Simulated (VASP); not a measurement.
Calculation: r2SCAN meta-GGA, VASP's PBE PAW potentials (set 64) (plane waves; VASP).

The input files of a VASP run:

**INCAR**
```
! general
SYSTEM  = SnTe
PREC    = Accurate
ENCUT   = 400
LREAL   = .FALSE.
LASPH   = .TRUE.

! electronic loop
EDIFF   = 1E-6
NELM    = 100
ALGO    = Normal
LMAXMIX = 4
LMIXTAU = .TRUE.

! smearing
ISMEAR  = 0
SIGMA   = 0.05

! functional
METAGGA = R2SCAN

! ions
IBRION  = 2
NSW     = 60
ISIF    = 3
EDIFFG  = -0.01

! output
LWAVE   = .FALSE.
LCHARG  = .FALSE.
```

### POSCAR
```
SnTe
1.0
  0.0000000000   3.5844976494   3.5844976494
  3.5844976494   0.0000000000   3.5844976494
  3.5844976494   3.5844976494   0.0000000000
Sn Te
1 1
Cartesian
  0.0000000000   0.0000000000   0.0000000000
  5.3767464741   5.3767464741   5.3767464741
```

**KPOINTS**
```
Automatic mesh
0
Gamma
6 6 6
0 0 0
```

POTCAR, in this order: Sn_d Te (PBE.64 set). Program: vasp_std.

What VASP printed:

**OUTCAR**
```
 ion  position               nearest neighbor table
   1  0.000  0.000  0.000-   2 3.10   2 3.10   2 3.10   2 3.10
   2  0.750  0.750  0.750-   1 3.10   1 3.10   1 3.10   1 3.10
  LATTYP: Found a face centered cubic cell.
 ALAT       =     7.1689952988
 Subroutine PRICEL returns:
 Original cell was already a primitive cell.
 Subroutine GETGRP returns: Found 24 space group operations
The static configuration has the point symmetry T_d .
The dynamic configuration has the point symmetry T_d .
 Subroutine INISYM returns: Found 24 space group operations
 Subroutine IBZKPT returns following result:
 Found     16 irreducible k-points:

 Following reciprocal coordinates:
            Coordinates               Weight
  0.000000  0.000000  0.000000      1.000000
  0.166667  0.000000  0.000000      8.000000
  0.333333  0.000000  0.000000      8.000000
  0.500000  0.000000  0.000000      4.000000
  0.166667  0.166667  0.000000      6.000000
  0.333333  0.166667  0.000000     24.000000
  0.500000  0.166667  0.000000     24.000000
 -0.333333  0.166667  0.000000     24.000000
 -0.166667  0.166667  0.000000     12.000000
...
```

**OSZICAR**
```
       N       E                     dE             d eps       ncg     rms          rms(c)
DAV:   1     0.665814623329E+02    0.66581E+02   -0.84942E+03   448   0.122E+03
DAV:   2    -0.435430149245E+02   -0.11012E+03   -0.10891E+03   478   0.298E+02
DAV:   3    -0.530962115740E+02   -0.95532E+01   -0.92656E+01   556   0.934E+01
DAV:   4    -0.533412955275E+02   -0.24508E+00   -0.24506E+00   488   0.168E+01
DAV:   5    -0.533511870823E+02   -0.98916E-02   -0.98915E-02   712   0.301E+00    0.435E+00
DAV:   6    -0.504276211784E+02    0.29236E+01   -0.85531E-01   448   0.155E+01    0.370E+00
DAV:   7    -0.497479685416E+02    0.67965E+00   -0.64735E-01   472   0.835E+00    0.931E-01
DAV:   8    -0.500415991358E+02   -0.29363E+00   -0.80860E-01   448   0.587E+00    0.720E-01
DAV:   9    -0.500190223194E+02    0.22577E-01   -0.45916E-02   460   0.190E+00    0.641E-01
DAV:  10    -0.500590119509E+02   -0.39990E-01   -0.96981E-03   514   0.106E+00    0.770E-01
DAV:  11    -0.500610962852E+02   -0.20843E-02   -0.11861E-01   448   0.295E+00    0.297E-01
DAV:  12    -0.500646371660E+02   -0.35409E-02   -0.87209E-03   472   0.641E-01    0.255E-01
DAV:  13    -0.500650884772E+02   -0.45131E-03   -0.31261E-04   522   0.139E-01    0.315E-01
DAV:  14    -0.500558039586E+02    0.92845E-02   -0.88076E-03   448   0.989E-01    0.151E-01
DAV:  15    -0.500647669428E+02   -0.89630E-02   -0.60905E-03   448   0.726E-01    0.852E-02
DAV:  16    -0.500652105141E+02   -0.44357E-03   -0.64478E-04   460   0.178E-01    0.413E-02
DAV:  17    -0.500653300566E+02   -0.11954E-03   -0.13000E-04   478   0.101E-01    0.230E-02
DAV:  18    -0.500654998645E+02   -0.16981E-03   -0.20162E-04   460   0.147E-01    0.306E-02
DAV:  19    -0.500654775250E+02    0.22339E-04   -0.31621E-05   454   0.509E-02    0.386E-02
DAV:  20    -0.500654850409E+02   -0.75159E-05   -0.20731E-06   392   0.140E-02    0.354E-02
DAV:  21    -0.500654925032E+02   -0.74622E-05   -0.42854E-06   404   0.135E-02    0.287E-02
DAV:  22    -0.500655010409E+02   -0.85377E-05   -0.29069E-06   460   0.161E-02    0.231E-02
DAV:  23    -0.500655021533E+02   -0.11124E-05   -0.10900E-06   332   0.940E-03    0.168E-02
DAV:  24    -0.500655028167E+02   -0.66334E-06   -0.65183E-07   326   0.688E-03
   1 F= -.50065503E+02 E0= -.50065503E+02  d E =-.500655E+02
```

**OUTCAR**
```
------------------------ aborting loop because EDIFF is reached ----------------------------------------
  FORCE on cell =-STRESS in cart. coord.  units (eV):
  Direction    XX          YY          ZZ          XY          YZ          ZX
  --------------------------------------------------------------------------------------
  Total       -0.0122326     -0.0122326     -0.0122326      0.0000000      0.0000000      0.0000000
  in kB       -0.2127726     -0.2127726     -0.2127726      0.0000000      0.0000000      0.0000000
  external PRESSURE =      -0.2127726 kB  Pullay stress =       0.0000000 kB
  volume of cell :       92.11
      direct lattice vectors                 reciprocal lattice vectors
     0.000000000  3.584497649  3.584497649    -0.139489560  0.139489560  0.139489560
     3.584497649  0.000000000  3.584497649     0.139489560 -0.139489560  0.139489560
     3.584497649  3.584497649  0.000000000     0.139489560  0.139489560 -0.139489560
 POSITION                                       TOTAL-FORCE (eV/Angst)
 -----------------------------------------------------------------------------------
      0.00000      0.00000      0.00000         0.000000      0.000000      0.000000
      5.37675      5.37675      5.37675        -0.000000     -0.000000     -0.000000
 -----------------------------------------------------------------------------------
    total drift:                               -0.000003     -0.000003     -0.000003
  FREE ENERGIE OF THE ION-ELECTRON SYSTEM (eV)
  ---------------------------------------------------
  free  energy   TOTEN  =       -50.0655028167 eV

  energy  without entropy=      -50.0655025810  energy(sigma->0) =      -50.06550270

 reached required accuracy - stopping structural energy minimisation
```
(Selected blocks of OUTCAR.)

OUTCAR:
```
 val. band max:        3.1263195529   @ k =  -0.3333   0.5000   0.1667

 cond. band min:       3.4228129049   @ k =   0.5000   0.5000   0.0000


 Fermi energy:         3.2801237052

 k-point     1 :       0.0000    0.0000    0.0000
  band No.  band energies     occupation
      1     -19.2639      2.00000
      2     -19.2639      2.00000
      3     -19.2639      2.00000
      4     -19.2493      2.00000
      5     -19.2493      2.00000
      6      -8.8971      2.00000
      7      -1.8725      2.00000
      8       1.0987      2.00000
      9       1.0987      2.00000
     10       1.0987      2.00000
     11       4.3423      0.00000
     12       4.3423      0.00000
     13       4.3423      0.00000
     14       7.5641      0.00000

 k-point     2 :       0.1667    0.0000    0.0000
  band No.  band energies     occupation
      1     -19.2643      2.00000
      2     -19.2635      2.00000
      3     -19.2635      2.00000
      4     -19.2492      2.00000
      5     -19.2492      2.00000
      6      -8.7678      2.00000
      7      -2.5327      2.00000
      8       0.9276      2.00000
      9       0.9277      2.00000
     10       1.2963      2.00000
     11       4.6309      0.00000
     12       4.6309      0.00000
     13       4.6355      0.00000
     14       8.3723      0.00000

 k-point     3 :       0.3333    0.0000    0.0000
  band No.  band energies     occupation
      1     -19.2652      2.00000
      2     -19.2626      2.00000
      3     -19.2626      2.00000
      4     -19.2491      2.00000
      5     -19.2491      2.00000
      6      -8.4654      2.00000
      7      -3.5818      2.00000
      8       0.6499      2.00000
      9       0.6499      2.00000
     10       1.2510      2.00000
     11       5.0611      0.00000
     12       5.0612      0.00000
     13       5.8996      0.00000
     14       8.9554      0.00000

 k-point     4 :       0.5000    0.0000    0.0000
  band No.  band energies     occupation
...
```

Unless said otherwise, spin-orbit coupling is left out, though it shifts the bands of the heavy elements here.

The band edges are the highest filled and lowest empty levels on the 6×6×6 mesh only. The true extrema lie between its points, so the gap read from them is too wide.

The structure comes from a computed database's SnTe entry (F-43m): a hypothetical zinc-blende form, not the rocksalt structure that SnTe has at room temperature. It was relaxed first. The start is the result of an earlier pass.
